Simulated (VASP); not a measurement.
# Ge3P4 (C2/m) in VASP: density of states with PBE

Aim: the density of states of Ge3P4 with PBE.

All numbers are computed with VASP 6.6.1; they aren't measurements. Logs are shortened: lines on timing, memory, paths and dates and some standing lists are left out, and cuts for length are marked.

### Step 1. Starting point

It takes space group C2/m (No. 12, monoclinic). The conventional cell has a = 11.202 Å, b = 3.762 Å, c = 6.518 Å, α = 90.00°, β = 102.37°, γ = 90.00°. Ge (site symmetry 2/m) is surrounded by 6 P at 2.63 to 2.71 Å. Around Ge (site symmetry m) lie 4 P at 2.35 to 2.43 Å. P (site symmetry m) is surrounded by 3 Ge at 2.35 to 2.63 Å. P (site symmetry m) is surrounded by 4 Ge at 2.39 to 2.71 Å.

The cell was built by a generator and needn't be a form met in nature.

### Step 2. Density of states, PBE

POSCAR

```
Ge3P4
1.0
    5.6008080000     -1.8810800000      0.0000000000
    5.6008080000      1.8810800000      0.0000000000
   -1.3962950000      0.0000000000      6.3669620000
Ge P
3 4
Direct
    0.0000000000      0.0000000000      0.0000000000
    0.6808210000      0.6808210000      0.6321580000
    0.3191790000      0.3191790000      0.3678420000
    0.6614460000      0.6614460000      0.9840260000
    0.3385540000      0.3385540000      0.0159740000
    0.1096100000      0.1096100000      0.4130130000
    0.8903900000      0.8903900000      0.5869870000
```

INCAR.step1

```
PREC = Accurate
ENCUT = 520
EDIFF = 1E-7
ISMEAR = 0
SIGMA = 0.1
LREAL = F
LASPH = T
NELM = 100
ALGO = Normal
ISIF = 2
LWAVE = F
LCHARG = T
GGA = PE
KPAR = 8
```

KPOINTS.step1

```
regular mesh
0
Gamma
  8 8 6
```

INCAR.step2

```
PREC = Accurate
ENCUT = 520
EDIFF = 1E-7
ISMEAR = -5
SIGMA = 0.1
LREAL = F
LASPH = T
NELM = 100
ALGO = Normal
ISIF = 2
LWAVE = F
LCHARG = F
GGA = PE
LORBIT = 11
KPAR = 8
NEDOS = 1001
ICHARG = 11
```

KPOINTS.step2

```
regular mesh
0
Gamma
  12 12 9
```

Potentials or basis: VASP PAW PBE potentials, release 64 (Ge_d, P).

Run with:

```
$ cat potpaw_PBE.64/Ge_d/POTCAR potpaw_PBE.64/P/POTCAR > POTCAR
$ cp INCAR.step1 INCAR
$ cp KPOINTS.step1 KPOINTS
$ mpirun -np 8 vasp_std > vasp.out
$ cp INCAR.step2 INCAR
$ cp KPOINTS.step2 KPOINTS
$ mpirun -np 8 vasp_std > vasp.out
```

OUTCAR:

```text
PREC = Accurate
   ENCUT = 520
   EDIFF = 1E-7
   ISMEAR = -5
   LREAL = F
   LASPH = T
   NELM = 100
   ISIF = 2
   GGA = PE
   LORBIT = 11
   ICHARG = 11

 ion  position               nearest neighbor table
   1  0.000  0.000  0.000-   4 2.63   4 2.63   5 2.63   5 2.63   6 2.71   7 2.71
   2  0.681  0.681  0.632-   4 2.35   6 2.39   6 2.39   7 2.43
   3  0.319  0.319  0.368-   5 2.35   7 2.39   7 2.39   6 2.43
   4  0.661  0.661  0.984-   2 2.35   1 2.63   1 2.63   5 2.71   5 2.71
   5  0.339  0.339  0.016-   3 2.35   1 2.63   1 2.63   4 2.71   4 2.71
   6  0.110  0.110  0.413-   2 2.39   2 2.39   3 2.43   1 2.71   7 2.92
   7  0.890  0.890  0.587-   3 2.39   3 2.39   2 2.43   1 2.71   6 2.92

  LATTYP: Found a base centered monoclinic cell.
 ALAT       =    11.2016160000
 B/A-ratio  =     0.3358586832
 C/A-ratio  =     0.5819044395
 COS(beta)  =    -0.2142125108

  Lattice vectors:

 A1 = (   5.6008080000,  -1.8810800000,   0.0000000000)
 A2 = (   5.6008080000,   1.8810800000,   0.0000000000)
 A3 = (  -1.3962950000,   0.0000000000,   6.3669620000)

Analysis of symmetry for initial positions (statically):
=====================================================================
 Subroutine PRICEL returns:
 Original cell was already a primitive cell.

 Routine SETGRP: Setting up the symmetry group for a
 base centered monoclinic supercell.

 Subroutine GETGRP returns: Found  4 space group operations
 (whereof  4 operations were pure point group operations)
 out of a pool of  4 trial point group operations.

The static configuration has the point symmetry C_2h.

Analysis of symmetry for dynamics (positions and initial velocities):
=====================================================================
 Subroutine PRICEL returns:
 Original cell was already a primitive cell.

 Routine SETGRP: Setting up the symmetry group for a
 base centered monoclinic supercell.

 Subroutine GETGRP returns: Found  4 space group operations
 (whereof  4 operations were pure point group operations)
 out of a pool of  4 trial point group operations.

The dynamic configuration has the point symmetry C_2h.

 Subroutine INISYM returns: Found  4 space group operations
 (whereof  4 operations are pure point group operations),
 and found     1 'primitive' translations

----------------------------------------------------------------------------------------

                                     Primitive cell

  volume of cell :     134.1591

  direct lattice vectors                    reciprocal lattice vectors
     5.600808000 -1.881080000  0.000000000     0.089272833 -0.265804750  0.019577816
     5.600808000  1.881080000  0.000000000     0.089272833  0.265804750  0.019577816
    -1.396295000  0.000000000  6.366962000     0.000000000  0.000000000  0.157060777

  length of vectors
     5.908257968  5.908257968  6.518270080     0.281078450  0.281078450  0.157060777

  position of ions in fractional coordinates (direct lattice)
     0.000000000  0.000000000  0.000000000
     0.680821000  0.680821000  0.632158000
     0.319179000  0.319179000  0.367842000
     0.661446000  0.661446000  0.984026000
     0.338554000  0.338554000  0.015974000
     0.109610000  0.109610000  0.413013000
     0.890390000  0.890390000  0.586987000

  ion indices of the primitive-cell ions
   primitive index   ion index
                 1           1
                 2           2
                 3           3
                 4           4
                 5           5
                 6           6
                 7           7

----------------------------------------------------------------------------------------

 KPOINTS: regular mesh

Automatic generation of k-mesh.
 Grid dimensions read from file:
 generate k-points for:   12   12    9

 Generating k-lattice:

  Cartesian coordinates                     Fractional coordinates (reciprocal lattice)
     0.007439403 -0.022150396  0.001631485     0.083333333  0.000000000 -0.000000000
     0.007439403  0.022150396  0.001631485     0.000000000  0.083333333 -0.000000000
     0.000000000  0.000000000  0.017451197     0.000000000  0.000000000  0.111111111

  Length of vectors
     0.023423204  0.023423204  0.017451197

  Shift w.r.t. Gamma in fractional coordinates (k-lattice)
     0.000000000  0.000000000  0.000000000

 TETIRR: Found   1950 inequivalent tetrahedra from     7776

 Subroutine IBZKPT returns following result:
 ===========================================

 Found    355 irreducible k-points:

 Following reciprocal coordinates:
            Coordinates               Weight
  0.000000  0.000000  0.000000      1.000000
  0.083333  0.000000  0.000000      4.000000
  0.166667  0.000000 -0.000000      4.000000
  0.250000  0.000000  0.000000      4.000000
  0.333333  0.000000 -0.000000      4.000000
  0.416667  0.000000  0.000000      4.000000
[... 16 lines left out ...]
  0.500000  0.166667 -0.000000      4.000000
 -0.416667  0.166667 -0.000000      4.000000
 [... further k-points ...]
   k-points           NKPTS =    355   k-points in BZ     NKDIM =    355   number of bands    NBANDS=     37
   number of dos      NEDOS =   1001   number of ions     NIONS =      7
   total plane-waves  NPLWV = 110592
   dimension x,y,z NGX =    48 NGY =   48 NGZ =   48
   dimension x,y,z NGXF=    96 NGYF=   96 NGZF=   96
   ions per type =               3   4
   NGX,Y,Z   is equivalent  to a cutoff of  13.51, 13.51, 12.24 a.u.
   NGXF,Y,Z  is equivalent  to a cutoff of  27.01, 27.01, 24.48 a.u.
 SYSTEM =  unknown system
   PREC   = accura    normal or accurate (medium, high low for compatibility)
   ISTART =      0    job   : 0-new  1-cont  2-samecut
   ICHARG =     11    charge: 1-file 2-atom 10-const
   ISPIN  =      1    spin polarized calculation?
   LNONCOLLINEAR =      F non collinear calculations
   LSORBIT =      F    spin-orbit coupling
   LASPH  =      T    aspherical Exc in radial PAW
   ENCUT  =  520.0 eV  38.22 Ry    6.18 a.u.  10.99 10.99 12.12*2*pi/ulx,y,z
   NELM   =    100;   NELMIN=  2; NELMDL=  0     # of ELM steps
   EDIFF  = 0.1E-06   stopping-criterion for ELM
   LREAL  =      F    real-space projection
   EDIFFG = 0.1E-05   stopping-criterion for IOM
   NSW    =      0    number of steps for IOM
   IBRION =     -1    ionic relax: 0-MD 1-quasi-New 2-CG
   NFREE  =      0    steps in history (QN), initial steepest desc. (CG)
   ISIF   =      2    stress and relaxation
   ISYM   =      2    0-nonsym 1-usesym 2-fastsym
   POTIM  = 0.5000    time-step for ionic-motion
   TEBEG  =    0.0;   TEEND  =   0.0 temperature during run
   PSTRESS=    0.0 pullay stress
   NELECT =      62.0000    total number of electrons
   NUPDOWN=      -1.0000    fix difference up-down
   EMIN   =  10.00;   EMAX   =-10.00  energy-range for DOS
   EFERMI =   0.00;   METHOD = LEGACY
   ISMEAR =    -5;   SIGMA  =   0.10  broadening in eV -4-tet -1-fermi 0-gaus
   EFERMI_NEDOS =   21; number of points for ismear=-14 and -15
   IALGO  =     38    algorithm
   IMIX   =      4    mixing-type and parameters
     AMIX     =   0.40;   BMIX     =  1.00
     AMIX_MAG =   1.60;   BMIX_MAG =  1.00
  volume/ion in A,a.u.               =      19.17       129.34
  Fermi-wavevector in a.u.,A,eV,Ry     =   1.265704  2.391833 21.796607  1.602005
  Thomas-Fermi vector in A             =   2.398943
   LORBIT       =     11    0 simple, 1 ext, 2 COOP (PROOUT), +10 PAW based schemes
   GGA     = PE    functional components
   LHFCALC =     F    Hartree Fock is set to
   AEXX    =    0.0000 exact exchange contribution
   IVDW    =     0    specifies the selected vdW correction
   LEPSILON=     F    determine dielectric tensor
   LRPA    =     F    only Hartree local field effects (RPA)
 non-spin polarized calculation
 Fermi weights with tetrahedron method with Bloechl corrections
  energy-cutoff  :      520.00
  volume of cell :      134.16
 maximum number of plane-waves:      3636
 NGX is ok and might be reduce to    48

 number of electron      62.0000007 magnetization

 Free energy of the ion-electron system (eV)
  ---------------------------------------------------
  ext. energy  EPLUGINS =         0.00000000
  ---------------------------------------------------
  free energy    TOTEN  =       -34.04054066 eV

  energy without entropy =      -34.04054066  energy(sigma->0) =      -34.04054066

 E-fermi :   6.5406     XC(G=0): -10.3776

 val. band max:        6.6239581989   @ k =  -0.3333  -0.3333   0.4444
 cond. band min:       6.3644835184   @ k =  -0.0833  -0.0833   0.4444
 fundamental gap:     -0.2594746805
 Fermi energy:         6.5406408271

 k-point     1 :       0.0000    0.0000    0.0000
  band No.  band energies     occupation
      1     -18.6536      2.00000
      2     -18.6405      2.00000
      3     -18.6371      2.00000
      4     -18.6328      2.00000
      5     -18.6312      2.00000
      6     -18.6240      2.00000
[... 29 lines left out ...]
     36       9.0120      0.00000
     37       9.1846      0.00000

 k-point     2 :       0.0833    0.0000    0.0000
  band No.  band energies     occupation
      1     -18.6532      2.00000
      2     -18.6410      2.00000
      3     -18.6369      2.00000
      4     -18.6325      2.00000
      5     -18.6306      2.00000
      6     -18.6240      2.00000
[... 29 lines left out ...]
     36       9.1272      0.00000
     37       9.2841      0.00000
[... 838 lines left out ...]
     36       9.5918      0.00000
     37       9.8381      0.00000

 k-point    24 :      -0.4167    0.1667   -0.0000
  band No.  band energies     occupation
      1     -18.6509      2.00000
      2     -18.6482      2.00000
      3     -18.6302      2.00000
      4     -18.6286      2.00000
      5     -18.6261      2.00000
      6     -18.6244      2.00000
[... 29 lines left out ...]
     36       9.4940      0.00000
     37      10.1835      0.00000

 [... further k-points ...]

------------------------ aborting loop because EDIFF is reached ----------------------------------------

  FORCE on cell =-STRESS in cart. coord.  units (eV):
  Direction    XX          YY          ZZ          XY          YZ          ZX
  --------------------------------------------------------------------------------------
  -------------------------------------------------------------------------------------
  Total       -0.4035693     -0.7182030     -0.6983105      0.0000000      0.0000000      0.0728010
  in kB       -4.8195725     -8.5770425     -8.3394799      0.0000000      0.0000000      0.8694159
  external PRESSURE =      -7.2453650 kB  Pullay stress =       0.0000000 kB

 VOLUME and BASIS-vectors are now :
 -----------------------------------------------------------------------------
  energy-cutoff  :      520.00
  volume of cell :      134.16
      direct lattice vectors                 reciprocal lattice vectors
     5.600808000 -1.881080000  0.000000000     0.089272833 -0.265804750  0.019577816
     5.600808000  1.881080000  0.000000000     0.089272833  0.265804750  0.019577816
    -1.396295000  0.000000000  6.366962000     0.000000000  0.000000000  0.157060777

 POSITION                                       TOTAL-FORCE (eV/Angst)
 -----------------------------------------------------------------------------------
      0.00000      0.00000      0.00000         0.000000      0.000000     -0.000000
      6.74362      0.00000      4.02493        -0.004732      0.000000      0.050088
      3.06170      0.00000      2.34204         0.004732      0.000000     -0.050088
      6.03527      0.00000      6.26526        -0.047185      0.000000     -0.010315
      3.77005      0.00000      0.10171         0.047185      0.000000      0.010315
      0.65112      0.00000      2.62964         0.008742      0.000000     -0.012753
      9.15420      0.00000      3.73732        -0.008742      0.000000      0.012753
 -----------------------------------------------------------------------------------
    total drift:                                0.000000      0.000000     -0.000000

  FREE ENERGIE OF THE ION-ELECTRON SYSTEM (eV)
  ---------------------------------------------------
  free  energy   TOTEN  =       -34.0405406587 eV

  energy  without entropy=      -34.0405406587  energy(sigma->0) =      -34.04054066

 total charge

# of ion       s       p       d       tot
------------------------------------------
    1        1.218   0.931  10.043  12.192
    2        1.147   1.140  10.077  12.363
    3        1.147   1.140  10.077  12.363
    4        1.108   1.303   0.000   2.411
    5        1.108   1.303   0.000   2.411
    6        1.072   1.386   0.000   2.458
    7        1.072   1.386   0.000   2.458
--------------------------------------------------
tot          7.872   8.590  30.196  46.657
```

Run time: 4.5 min. Hardware: 8 MPI ranks of Intel Xeon Platinum 8488C (Sapphire Rapids), shared host; peak memory 1.3 GiB.

Results:

```
Valence electrons inside the program's atomic spheres : Ge 12.19, 12.36; P 2.41, 2.46
```

States per cell in windows of 0.5 eV (zero at the Fermi level; states under -8 eV left out):
```tsv
from (eV)	total	P4_p	P5_p	P6_p	P7_p	Ge2_p	Ge3_p
-8.0	0.98	0.02	0.02	0.02	0.02	0.01	0.01
-7.5	0.79	0.01	0.01	0.02	0.02	0.01	0.01
-7.0	0.70	0.01	0.01	0.02	0.02	0.01	0.01
-6.5	0.58	0.01	0.01	0.02	0.02	0.02	0.02
-6.0	1.04	0.05	0.05	0.04	0.04	0.05	0.05
-5.5	1.30	0.07	0.07	0.06	0.06	0.07	0.07
-5.0	1.56	0.08	0.08	0.09	0.09	0.09	0.09
-4.5	1.70	0.09	0.09	0.11	0.11	0.10	0.10
-4.0	2.09	0.12	0.12	0.14	0.14	0.13	0.13
-3.5	2.19	0.15	0.15	0.15	0.15	0.11	0.11
-3.0	1.69	0.12	0.12	0.12	0.12	0.09	0.09
-2.5	2.14	0.14	0.14	0.18	0.18	0.12	0.12
-2.0	1.79	0.12	0.12	0.14	0.14	0.09	0.09
-1.5	1.28	0.09	0.09	0.10	0.10	0.05	0.05
-1.0	0.76	0.07	0.07	0.04	0.04	0.02	0.02
-0.5	0.82	0.07	0.07	0.02	0.02	0.02	0.02
0.0	1.01	0.08	0.08	0.03	0.03	0.03	0.03
0.5	1.53	0.10	0.10	0.06	0.06	0.05	0.05
1.0	1.59	0.10	0.10	0.06	0.06	0.06	0.06
1.5	1.87	0.11	0.11	0.08	0.08	0.08	0.08
2.0	1.92	0.09	0.09	0.09	0.09	0.10	0.10
2.5	1.76	0.08	0.08	0.07	0.07	0.11	0.11
3.0	1.58	0.06	0.06	0.07	0.07	0.10	0.10
3.5	0.72	0.02	0.02	0.04	0.04	0.04	0.04
4.0	0.01	0.00	0.00	0.00	0.00	0.00	0.00
4.5	0.00	0.00	0.00	0.00	0.00	0.00	0.00
```

Caveat: tetrahedron occupations give inexact forces and stress in metals.
